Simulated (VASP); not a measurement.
# CaAg2Ge2 (I4/mmm) in VASP: single point with r2SCAN

Aim: the single point of CaAg2Ge2 with r2SCAN.

All numbers are computed with VASP 6.6.1; they aren't measurements. Logs are shortened: lines on timing, memory, paths and dates and some standing lists are left out, and cuts for length are marked.

## (1) The cell of the first run

The structure is tetragonal, space group I4/mmm (No. 139). Conventional cell: a = 4.169 Å, b = 4.169 Å, c = 11.244 Å, α = 90.00°, β = 90.00°, γ = 90.00°. Ge (site symmetry 4mm) has 4 Ag at 2.57 Å and 1 Ge at 2.61 Å and 4 Ca at 3.22 Å within 3.4 Å. Within 3.5 Å of Ag (site symmetry -4m2) lie 4 Ge at 2.57 Å and 4 Ag at 2.95 Å and 4 Ca at 3.50 Å. Ca (site symmetry 4/mmm) has 10 Ge at 3.22 to 4.32 Å and 8 Ag at 3.50 Å and 4 Ca at 4.17 Å within 4.4 Å.

## (2) Single point, r2SCAN

POSCAR

```
CaAg2Ge2
1.0
    0.0000000000      4.1685020000      0.0000000000
    4.1685020000      0.0000000000      0.0000000000
    2.0842510000      2.0842510000     -5.6220970000
Ge Ag Ca
2 2 1
Direct
    0.3840000000      0.3840000000      0.2320000000
    0.6160000000      0.6160000000      0.7680000000
    0.7500000000      0.2500000000      0.5000000000
    0.2500000000      0.7500000000      0.5000000000
    0.0000000000      0.0000000000      0.0000000000
```

INCAR.step1

```
SYSTEM = CaAg2Ge2
ALGO     = Normal         ! electronic algorithm
EDIFF    = 1E-4           ! SCF threshold, eV
ENCUT    = 520            ! plane-wave cutoff, eV
GGA      = PE             ! functional
ISMEAR   = 1              ! smearing method
LASPH    = .TRUE.         ! aspherical terms in the spheres
LCHARG   = .FALSE.        ! write CHGCAR
LREAL    = .FALSE.        ! projectors in reciprocal space
LWAVE    = .TRUE.         ! write WAVECAR
NBANDS   = 38             ! bands
NELM     = 60             ! most SCF steps
PREC     = Accurate       ! precision mode
SIGMA    = 0.0199         ! smearing width, eV
```

INCAR.step2

```
SYSTEM = CaAg2Ge2
ALGO     = Normal         ! electronic algorithm
EDIFF    = 1E-7           ! SCF threshold, eV
ENCUT    = 520            ! plane-wave cutoff, eV
ISIF     = 2              ! what is computed and relaxed
ISMEAR   = 1              ! smearing method
ISTART   = 1            
LASPH    = .TRUE.         ! aspherical terms in the spheres
LCHARG   = .FALSE.        ! write CHGCAR
LMIXTAU  = .TRUE.       
LREAL    = .FALSE.        ! projectors in reciprocal space
LWAVE    = .FALSE.        ! write WAVECAR
METAGGA  = R2SCAN         ! meta-GGA
NBANDS   = 38             ! bands
NELM     = 60             ! most SCF steps
PREC     = Accurate       ! precision mode
SIGMA    = 0.0199         ! smearing width, eV
```

KPOINTS

```
k-points
0
G
  7 7 7
  0 0 0
```

Potentials or basis: VASP PAW PBE potentials, release 64 (Ge_d, Ag, Ca_sv).

Launch:

```sh
> cat potpaw_PBE.64/Ge_d/POTCAR potpaw_PBE.64/Ag/POTCAR potpaw_PBE.64/Ca_sv/POTCAR > POTCAR
> cp INCAR.step1 INCAR
> mpirun -np 1 vasp_std > vasp.out
> cp INCAR.step2 INCAR
> mpirun -np 1 vasp_std > vasp.out
```

OUTCAR:

```text
SYSTEM = CaAg2Ge2
   EDIFF = 1E-7
   ENCUT = 520
   ISIF = 2
   ISMEAR = 1
   ISTART = 1
   LASPH = .TRUE.
   LREAL = .FALSE.
   METAGGA = R2SCAN
   NELM = 60
   PREC = Accurate

 ion  position               nearest neighbor table
   1  0.384  0.384  0.232-   3 2.57   4 2.57   4 2.57   3 2.57   2 2.61
   2  0.616  0.616  0.768-   4 2.57   3 2.57   3 2.57   4 2.57   1 2.61
   3  0.750  0.250  0.500-   1 2.57   1 2.57   2 2.57   2 2.57   4 2.95   4 2.95   4 2.95   4 2.95

   4  0.250  0.750  0.500-   1 2.57   1 2.57   2 2.57   2 2.57   3 2.95   3 2.95   3 2.95   3 2.95

   5  0.000  0.000  0.000-

  LATTYP: Found a body centered tetragonal cell.
 ALAT       =     4.1685020000
 C/A-ratio  =     2.6974184011

  Lattice vectors:

 A1 = (  -2.0842510000,   2.0842510000,   5.6220970000)
 A2 = (   2.0842510000,  -2.0842510000,   5.6220970000)
 A3 = (   2.0842510000,   2.0842510000,  -5.6220970000)

Analysis of symmetry for initial positions (statically):
=====================================================================
 Subroutine PRICEL returns:
 Original cell was already a primitive cell.

 Routine SETGRP: Setting up the symmetry group for a
 body centered tetragonal supercell.

 Subroutine GETGRP returns: Found 16 space group operations
 (whereof 16 operations were pure point group operations)
 out of a pool of 16 trial point group operations.

The static configuration has the point symmetry D_4h.

Analysis of symmetry for dynamics (positions and initial velocities):
=====================================================================
 Subroutine PRICEL returns:
 Original cell was already a primitive cell.

 Routine SETGRP: Setting up the symmetry group for a
 body centered tetragonal supercell.

 Subroutine GETGRP returns: Found 16 space group operations
 (whereof 16 operations were pure point group operations)
 out of a pool of 16 trial point group operations.

The dynamic configuration has the point symmetry D_4h.

 Subroutine INISYM returns: Found 16 space group operations
 (whereof 16 operations are pure point group operations),
 and found     1 'primitive' translations

----------------------------------------------------------------------------------------

                                     Primitive cell

  volume of cell :      97.6919

  direct lattice vectors                    reciprocal lattice vectors
     0.000000000  4.168502000  0.000000000     0.000000000  0.239894331  0.088934787
     4.168502000  0.000000000  0.000000000     0.239894331  0.000000000  0.088934787
     2.084251000  2.084251000 -5.622097000     0.000000000  0.000000000 -0.177869574

  length of vectors
     4.168502000  4.168502000  6.347927153     0.255848953  0.255848953  0.177869574

  position of ions in fractional coordinates (direct lattice)
     0.384000000  0.384000000  0.232000000
     0.616000000  0.616000000  0.768000000
     0.750000000  0.250000000  0.500000000
     0.250000000  0.750000000  0.500000000
     0.000000000  0.000000000  0.000000000

  ion indices of the primitive-cell ions
   primitive index   ion index
                 1           1
                 2           2
                 3           3
                 4           4
                 5           5

----------------------------------------------------------------------------------------

 KPOINTS: k-points

Automatic generation of k-mesh.
 Grid dimensions read from file:
 generate k-points for:    7    7    7

 Generating k-lattice:

  Cartesian coordinates                     Fractional coordinates (reciprocal lattice)
     0.000000000  0.034270619  0.012704970     0.142857143  0.000000000  0.000000000
     0.034270619  0.000000000  0.012704970     0.000000000  0.142857143  0.000000000
     0.000000000  0.000000000 -0.025409939     0.000000000  0.000000000  0.142857143

  Length of vectors
     0.036549850  0.036549850  0.025409939

  Shift w.r.t. Gamma in fractional coordinates (k-lattice)
     0.000000000  0.000000000  0.000000000

 Subroutine IBZKPT returns following result:
 ===========================================

 Found     40 irreducible k-points:

 Following reciprocal coordinates:
            Coordinates               Weight
  0.000000  0.000000  0.000000      1.000000
  0.142857  0.000000 -0.000000      8.000000
  0.285714  0.000000  0.000000      8.000000
  0.428571  0.000000  0.000000      8.000000
  0.142857  0.142857 -0.000000      8.000000
  0.285714  0.142857  0.000000     16.000000
[... 16 lines left out ...]
  0.285714  0.285714  0.142857      8.000000
  0.428571  0.285714  0.142857     16.000000
 [... further k-points ...]
   k-points           NKPTS =     40   k-points in BZ     NKDIM =     40   number of bands    NBANDS=     38
   number of dos      NEDOS =    301   number of ions     NIONS =      5
   total plane-waves  NPLWV =  49152
   dimension x,y,z NGX =    32 NGY =   32 NGZ =   48
   dimension x,y,z NGXF=    64 NGYF=   64 NGZF=   96
   ions per type =               2   2   1
   NGX,Y,Z   is equivalent  to a cutoff of  12.76, 12.76, 12.57 a.u.
   NGXF,Y,Z  is equivalent  to a cutoff of  25.52, 25.52, 25.14 a.u.
 SYSTEM =  CaAg2Ge2
   PREC   = accura    normal or accurate (medium, high low for compatibility)
   ISTART =      1    job   : 0-new  1-cont  2-samecut
   ICHARG =      0    charge: 1-file 2-atom 10-const
   ISPIN  =      1    spin polarized calculation?
   LNONCOLLINEAR =      F non collinear calculations
   LSORBIT =      F    spin-orbit coupling
   LASPH  =      T    aspherical Exc in radial PAW
   ENCUT  =  520.0 eV  38.22 Ry    6.18 a.u.   7.75  7.75 11.80*2*pi/ulx,y,z
   NELM   =     60;   NELMIN=  2; NELMDL=  0     # of ELM steps
   EDIFF  = 0.1E-06   stopping-criterion for ELM
   LREAL  =      F    real-space projection
   EDIFFG = 0.1E-05   stopping-criterion for IOM
   NSW    =      0    number of steps for IOM
   IBRION =     -1    ionic relax: 0-MD 1-quasi-New 2-CG
   NFREE  =      0    steps in history (QN), initial steepest desc. (CG)
   ISIF   =      2    stress and relaxation
   ISYM   =      2    0-nonsym 1-usesym 2-fastsym
   POTIM  = 0.5000    time-step for ionic-motion
   TEBEG  =    0.0;   TEEND  =   0.0 temperature during run
   PSTRESS=    0.0 pullay stress
   NELECT =      60.0000    total number of electrons
   NUPDOWN=      -1.0000    fix difference up-down
   EMIN   =  10.00;   EMAX   =-10.00  energy-range for DOS
   EFERMI =   0.00;   METHOD = LEGACY
   ISMEAR =     1;   SIGMA  =   0.02  broadening in eV -4-tet -1-fermi 0-gaus
   EFERMI_NEDOS =   21; number of points for ismear=-14 and -15
   IALGO  =     38    algorithm
   IMIX   =      4    mixing-type and parameters
     AMIX     =   0.40;   BMIX     =  1.00
     AMIX_MAG =   1.60;   BMIX_MAG =  1.00
  volume/ion in A,a.u.               =      19.54       131.85
  Fermi-wavevector in a.u.,A,eV,Ry     =   1.391572  2.629690 26.347323  1.936474
  Thomas-Fermi vector in A             =   2.515398
   LORBIT       =      0    0 simple, 1 ext, 2 COOP (PROOUT), +10 PAW based schemes
   METAGGA = R2SCAN    functional components
   LHFCALC =     F    Hartree Fock is set to
   AEXX    =    0.0000 exact exchange contribution
   IVDW    =     0    specifies the selected vdW correction
   LEPSILON=     F    determine dielectric tensor
   LRPA    =     F    only Hartree local field effects (RPA)
 non-spin polarized calculation
 Methfessel and Paxton  Order N= 1 SIGMA  =   0.02
  energy-cutoff  :      520.00
  volume of cell :       97.69
 maximum number of plane-waves:      2640
   NGX = 15   NGY = 15   NGZ = 23

 number of electron      59.9999989 magnetization

 Free energy of the ion-electron system (eV)
  ---------------------------------------------------
  ext. energy  EPLUGINS =         0.00000000
  ---------------------------------------------------
  free energy    TOTEN  =       -78.83750595 eV

  energy without entropy =      -78.83754412  energy(sigma->0) =      -78.83751868

 E-fermi :   6.5207     XC(G=0): -11.8551

 val. band max:        6.5146178147   @ k =  -0.2857  -0.2857   0.1429
 cond. band min:       6.5340706669   @ k =   0.4286   0.1429   0.0000
 fundamental gap:      0.0194528522
 Fermi energy:         6.5206945206

 k-point     1 :       0.0000    0.0000    0.0000
  band No.  band energies     occupation
      1     -36.2514      2.00000
      2     -18.5609      2.00000
      3     -18.5108      2.00000
      4     -18.5108      2.00000
      5     -18.4524      2.00000
      6     -18.4524      2.00000
[... 30 lines left out ...]
     37      11.3167      0.00000
     38      11.8491      0.00000

 k-point     2 :       0.1429    0.0000   -0.0000
  band No.  band energies     occupation
      1     -36.2510      2.00000
      2     -18.5607      2.00000
      3     -18.5110      2.00000
      4     -18.5107      2.00000
      5     -18.4526      2.00000
      6     -18.4524      2.00000
[... 30 lines left out ...]
     37      11.5400      0.00000
     38      11.7618      0.00000

 k-point     3 :       0.2857    0.0000    0.0000
  band No.  band energies     occupation
      1     -36.2501      2.00000
      2     -18.5603      2.00000
      3     -18.5113      2.00000
      4     -18.5103      2.00000
      5     -18.4532      2.00000
      6     -18.4523      2.00000
[... 30 lines left out ...]
     37      11.7658      0.00000
     38      11.9117      0.00000

 k-point     4 :       0.4286    0.0000    0.0000
  band No.  band energies     occupation
      1     -36.2494      2.00000
      2     -18.5599      2.00000
      3     -18.5115      2.00000
      4     -18.5100      2.00000
      5     -18.4536      2.00000
      6     -18.4523      2.00000
[... 30 lines left out ...]
     37      11.5178      0.00000
     38      12.2148      0.00000
[... 703 lines left out ...]
      4     -18.5108      2.00000
      5     -18.4525      2.00000
      6     -18.4522      2.00000
[... 30 lines left out ...]
     37      11.4085      0.00000
     38      11.6822      0.00000

 k-point    23 :       0.2857    0.2857    0.1429
  band No.  band energies     occupation
      1     -36.2488      2.00000
      2     -18.5594      2.00000
      3     -18.5122      2.00000
      4     -18.5117      2.00000
      5     -18.4538      2.00000
      6     -18.4525      2.00000
[... 30 lines left out ...]
     37      11.3995      0.00000
     38      11.5956      0.00000

 k-point    24 :       0.4286    0.2857    0.1429
  band No.  band energies     occupation
      1     -36.2481      2.00000
      2     -18.5590      2.00000
      3     -18.5129      2.00000
      4     -18.5123      2.00000
      5     -18.4537      2.00000
      6     -18.4529      2.00000
[... 30 lines left out ...]
     37      11.4651      0.00000
     38      12.1501      0.00000

 [... further k-points ...]

------------------------ aborting loop because EDIFF is reached ----------------------------------------

  FORCE on cell =-STRESS in cart. coord.  units (eV):
  Direction    XX          YY          ZZ          XY          YZ          ZX
  --------------------------------------------------------------------------------------
  -------------------------------------------------------------------------------------
  Total        4.2162323      4.2162323     -0.4602554      0.0000000     -0.0000000      0.0000000
  in kB       69.1475429     69.1475429     -7.5483338      0.0000000     -0.0000000      0.0000000
  external PRESSURE =      43.5822507 kB  Pullay stress =       0.0000000 kB

 VOLUME and BASIS-vectors are now :
 -----------------------------------------------------------------------------
  energy-cutoff  :      520.00
  volume of cell :       97.69
      direct lattice vectors                 reciprocal lattice vectors
     0.000000000  4.168502000  0.000000000     0.000000000  0.239894331  0.088934787
     4.168502000  0.000000000  0.000000000     0.239894331  0.000000000  0.088934787
     2.084251000  2.084251000 -5.622097000     0.000000000  0.000000000 -0.177869574

 POSITION                                       TOTAL-FORCE (eV/Angst)
 -----------------------------------------------------------------------------------
      2.08425      2.08425     -1.30433         0.000000      0.000000      1.484100
      4.16850      4.16850     -4.31777        -0.000000     -0.000000     -1.484100
      2.08425      4.16850     -2.81105         0.000000      0.000000     -0.000000
      4.16850      2.08425     -2.81105        -0.000000      0.000000      0.000000
      0.00000      0.00000      0.00000        -0.000000     -0.000000      0.000000
 -----------------------------------------------------------------------------------
    total drift:                               -0.000000     -0.000000     -0.000000

  FREE ENERGIE OF THE ION-ELECTRON SYSTEM (eV)
  ---------------------------------------------------
  free  energy   TOTEN  =       -78.8375059541 eV

  energy  without entropy=      -78.8375441217  energy(sigma->0) =      -78.83751868
```

It took 6.9 min on 1 thread of Intel Xeon Platinum 8259CL at 2.50GHz (Skylake/Cascade Lake), shared host; peak memory 0.32 GiB.

What came out:

```
Free energy            : -78.8375 eV
Pressure               : 4.4 GPa
Largest force          : 1.484 eV/Å
Band gap on the k mesh : zero (bands 30 and 31 overlap by 3.06 eV)
```

Forces in eV/Å, atoms in the order of the input:
```
Ge   0.000  0.000  1.484
Ge   0.000  0.000 -1.484
Ag   0.000  0.000  0.000
Ag   0.000  0.000  0.000
Ca   0.000  0.000  0.000
```

Stress tensor (GPa, compression positive):
```
 6.91  0.00  0.00
 0.00  6.91  0.00
 0.00  0.00 -0.75
```

Levels at points of the mesh, in eV from the Fermi level:
```
           k point  band 27  band 28  band 29  band 30  band 31  band 32  band 33  band 34
(0.00, 0.00, 0.00)    -3.77    -0.70    -0.70     1.13     1.13     1.35     3.16     4.10
```

Caveat: the cell stands under pressure; the PAW data sets were made with another functional, which shifts forces and pressure a little.
